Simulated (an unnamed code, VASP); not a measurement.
# HfS2: VASP beside the unnamed code, part 3 of 3

Aim: how closely do two programs agree when they are given the same cell, functional and k mesh? The cell is taken from a series of runs on this material, whose earlier steps may have relaxed, scaled, displaced or heated it; both programs get it as it stands.

VASP 6.6.1 and the unnamed code.

So far: unnamed code: zone-centre phonons, PBE, pair 1; Differences; the unnamed code: zone-centre phonons, PBE, pair 2; VASP: zone-centre phonons, PBE, pair 2; Side by side; the unnamed code: zone-centre phonons, PBE, pair 3.

## (9) VASP: zone-centre phonons, PBE, pair 3

Level of this step: PBE; plane waves and PAW (Hf_pv, S) (VASP).

The same cell, functional and mesh now go to VASP, with its own data sets.

INCAR

```
SYSTEM = HfS2
PREC = Accurate
ENCUT = 500
EDIFF = 1E-08
NELM = 120
ISMEAR = 0
SIGMA = 0.01
LREAL = .FALSE.
ALGO = Normal
GGA = PE
NBANDS = 17
LASPH = .TRUE.
LORBIT = 11
LWAVE = .FALSE.
LCHARG = .FALSE.
ISIF = 2
IBRION = 8
GGA_COMPAT = .FALSE.
EFERMI = MIDGAP
NELMDL = -8
KPAR = 2
```

POSCAR

```
HfS2
1.0
    3.6519282786      0.0000000000      0.0000000000
   -1.8259641393      3.2259159153      0.0000000000
    0.0000000000      0.0000000000     29.5040000000
Hf S
1 2
Direct
    0.0000000000      0.0000000000      0.3389370933
    0.3320585332      0.6641170664      0.3873948220
    0.6679414668      0.3358829336      0.2904793646
```

KPOINTS

```
Automatic mesh
0
Gamma
9 9 1
0 0 0
```

The projector-augmented-wave data sets are Hf_pv and S (PBE family, release 64).

The run is started by

```sh
$ mpirun -np 2 vasp_std
```

Numbers of over 12 decimals in the logs are rounded to 6 here.

What it wrote:

```text
[... set-up lines as in an earlier step ...]
 entering main loop
       N       E                     dE             d eps       ncg     rms          rms(c)
DAV:   1     0.112692427372E+03    0.11269E+03   -0.89923E+03  1050   0.883E+02
DAV:   2    -0.883327519670E+01   -0.12153E+03   -0.11787E+03  1178   0.166E+02
DAV:   3    -0.246026232000E+02   -0.15769E+02   -0.15718E+02  1125   0.590E+01
DAV:   4    -0.248698753397E+02   -0.26725E+00   -0.26648E+00  1268   0.963E+00
[...]
DAV:  28    -0.229084381127E+02   -0.60679E-07    0.10623E-10  1035   0.493E-05    0.377E-05
DAV:  29    -0.229084381546E+02   -0.41888E-07    0.10729E-10   836   0.450E-05    0.511E-05
DAV:  30    -0.229084381588E+02   -0.42037E-08    0.26114E-10   847   0.167E-05
   1 F= -.22908438E+02 E0= -.22908438E+02  d E =0.000000E+00
 Linear response reoptimize wavefunctions to high precision
DAV:   1    -0.229084381615E+02   -0.27012E-08    0.26541E-10   925   0.111E-05
DAV:   2    -0.229084381615E+02   -0.22737E-10    0.27690E-10   585   0.308E-06
 Linear response DOF=           6
 Linear response progress:
[...]
RMM:  16    -0.104719473406E+00    0.22367E-07    0.23884E-08  1542   0.232E-05    0.328E-06
RMM:  17    -0.104719484313E+00   -0.10906E-07    0.18621E-08  1615   0.256E-05    0.192E-06
RMM:  18    -0.104719477792E+00    0.65212E-08    0.29953E-08  1362   0.196E-05    0.570E-07
 first order change of Fermi-energy   0.17447E+00
 force on displaced ion       2 direction 2 :   0.000  -4.345   0.220
 Linear response progress:
  Degree of freedom:   6/  6
       N       E                     dE             d eps       ncg     rms          rms(c)
RMM:   1    -0.143290781452E+00   -0.14329E+00    0.14435E-02  2114   0.188E+00
RMM:   2    -0.141542835472E+00    0.17479E-02   -0.30704E-03  1435   0.334E-01    0.526E-01
RMM:   3    -0.141562048192E+00   -0.19213E-04   -0.49759E-04  1484   0.102E-01    0.288E-01
RMM:   4    -0.141728332906E+00   -0.16628E-03   -0.16884E-04  1544   0.529E-02    0.491E-02
[...]
RMM:  19    -0.141632577040E+00    0.19340E-07    0.55169E-09  1599   0.372E-05    0.440E-06
RMM:  20    -0.141632589286E+00   -0.12246E-07    0.27001E-08  1536   0.324E-05    0.254E-06
RMM:  21    -0.141632590619E+00   -0.13338E-08    0.55968E-08  1480   0.290E-05    0.147E-06
 first order change of Fermi-energy  -0.42140E+00
 force on displaced ion       2 direction 3 :   0.000   0.230  -9.672
 Linear response finished
```

Hardware: 2 MPI ranks of Intel Xeon Platinum 8488C (Sapphire Rapids), shared host.

Parts of OUTCAR (step 9):

```text
  Total       -0.4665036     -1.3981972     -0.2118924      0.0000000      0.0047197      0.0000000
  in kB       -2.1503510     -6.4449987     -0.9767193      0.0000000      0.0217556      0.0000000
  external PRESSURE =      -3.1906897 kB  Pullay stress =       0.0000000 kB

 POSITION                                       TOTAL-FORCE (eV/Angst)
 -----------------------------------------------------------------------------------
      0.00000      0.00000     10.00000         0.000000     -0.000000      0.000000
     -0.00000      2.14239     11.42970         0.000000      0.001500     -0.066259
      1.82596      1.08353      8.57030        -0.000000     -0.001500      0.066259
 -----------------------------------------------------------------------------------
    total drift:                                0.000000     -0.000000      0.000001

[... 1 part as in an earlier step ...]

[... 1 further part left out ...]
```

## (10) Side by side

What differs besides the data sets and the points named for the pairs above, as far as they apply: the data sets hold 38 valence electrons in the unnamed code (on its PAW soft_1 files) and 22 in VASP. Total energies have different zeros and are not compared.

The two programs side by side:

| quantity | unnamed code | VASP | difference |
| --- | --- | --- | --- |
| optical mode 1 (cm⁻¹) | 134.8 | 132.2 | +1.99 % |
| optical mode 2 (cm⁻¹) | 140.8 | 138.0 | +2.05 % |
| optical mode 3 (cm⁻¹) | 247.5 | 246.3 | +0.47 % |
| optical mode 4 (cm⁻¹) | 250.8 | 249.9 | +0.37 % |
| optical mode 5 (cm⁻¹) | 306.5 | 305.8 | +0.22 % |
| optical mode 6 (cm⁻¹) | 308.7 | 308.9 | -0.05 % |

Modes are paired by rising frequency, not by their patterns, so a pair may set unlike modes beside each other; they are those without the splitting of longitudinal modes. Where the cell holds vacuum, a pressure given here is an average over it and none of the material.

## (11) Results

```json
{
  "r.m.s. difference of the optical zone-centre modes, each program's sorted by frequency (zone-centre phonons, PBE, pair 1)": "1.9 cm⁻¹",
  "difference in optical mode 1 to 2 (zone-centre phonons, PBE, pair 1)": "+2.3 %",
  "r.m.s. difference of the optical zone-centre modes, each program's sorted by frequency (zone-centre phonons, PBE, pair 2)": "1.7 cm⁻¹",
  "difference in optical mode 1 (zone-centre phonons, PBE, pair 2)": "+2.3 %",
  "r.m.s. difference of the optical zone-centre modes, each program's sorted by frequency (zone-centre phonons, PBE, pair 3)": "1.7 cm⁻¹",
  "difference in optical mode 2 (zone-centre phonons, PBE, pair 3)": "+2.0 %"
}
```

In words: The r.m.s. difference of the optical zone-centre modes, each program's sorted by frequency is 1.9 cm⁻¹ (zone-centre phonons, PBE, pair 1). The data sets hold unlike numbers of valence electrons (38 in the unnamed code and 22 in VASP), so part of the differences may come from the potentials. Among the rows given in per cent, the largest difference of the zone-centre phonons, PBE, pair 1 pair is in optical mode 1 to 2, +2.3 %. Among the rows given in per cent, the largest difference of the zone-centre phonons, PBE, pair 2 pair is in optical mode 1, +2.3 %. Among the rows given in per cent, the largest difference of the zone-centre phonons, PBE, pair 3 pair is in optical mode 2, +2.0 %. Such differences can come from data sets, numerical settings and the points named under the comparisons, not from the functional's error against experiment.

[Lines on the potential files, build, host, timing and source positions are cut from VASP's logs without a mark.]

[Logs are printed without paths, hosts, clocks, repeated set-up lines and the standing remarks that a program may print on its own settings, such as how far it seeks lower states.]

[Hosts, paths, dates, database ids (printed as entryN), source tags and the programs' standing remarks are cut or masked in the printed files.]

[VASP runs that did not converge can be left out without a line of their own.]
